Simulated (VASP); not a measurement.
Given:

```
Ni
1.0
    2.48615     0.00000     0.00000
    0.00000     3.51595     0.00000
    0.00000     0.00000    29.89962
Ni
12
Direct
  0.50000   0.50000   0.27396
  0.00000   0.00000   0.31111
  0.50000   0.50000   0.35407
  0.00000   0.00000   0.39579
  0.50000   0.50000   0.43724
  0.00000   0.00000   0.47928
  0.50000   0.50000   0.52072
  0.00000   0.00000   0.56276
  0.50000   0.50000   0.60421
  0.00000   0.00000   0.64593
  0.50000   0.50000   0.68889
  0.00000   0.00000   0.72604
```
Starting moments (μB, in the order of the record's atoms Ni Ni Ni Ni Ni Ni Ni Ni Ni Ni Ni Ni): 0.8 0.8 0.8 0.8 0.8 0.8 0.8 0.8 0.8 0.8 0.8 0.8.

All values below come from PBE GGA, VASP's PBE PAW potentials (set 64) (plane waves; VASP). Numerical set-up: PREC = Normal, 400 eV cut-off, 11×8×1 Γ-centred mesh, first-order Methfessel-Paxton smearing of 0.10 eV, potentials Ni.

Q: What does the run give for the cell moment, energy per atom (σ→0), band gap (on the k-mesh) with the smallest direct gap where there is one?

A: 
| Item | Result |
|---|---|
| band gap (on the k-mesh) | none (metal, semimetal or under 0.01 eV) |
| cell moment | 7.83 μB |
| energy per atom (σ→0) | -5.265 eV/atom |

Q: Give the moment on each site (PAW-sphere projection).

A: 
```json
[
 {"site": "Ni1", "moment (μB)": "0.76"},
 {"site": "Ni2", "moment (μB)": "0.65"},
 {"site": "Ni3", "moment (μB)": "0.66"},
 {"site": "Ni4", "moment (μB)": "0.63"},
 {"site": "Ni5", "moment (μB)": "0.64"},
 {"site": "Ni6", "moment (μB)": "0.64"},
 {"site": "Ni7", "moment (μB)": "0.64"},
 {"site": "Ni8", "moment (μB)": "0.64"},
 {"site": "Ni9", "moment (μB)": "0.63"},
 {"site": "Ni10", "moment (μB)": "0.66"},
 {"site": "Ni11", "moment (μB)": "0.65"},
 {"site": "Ni12", "moment (μB)": "0.76"}
]
```

Only differences to runs with the same potentials and settings are physical.

The cell is a thin slab with vacuum, built from Ni (fcc): (110) face.
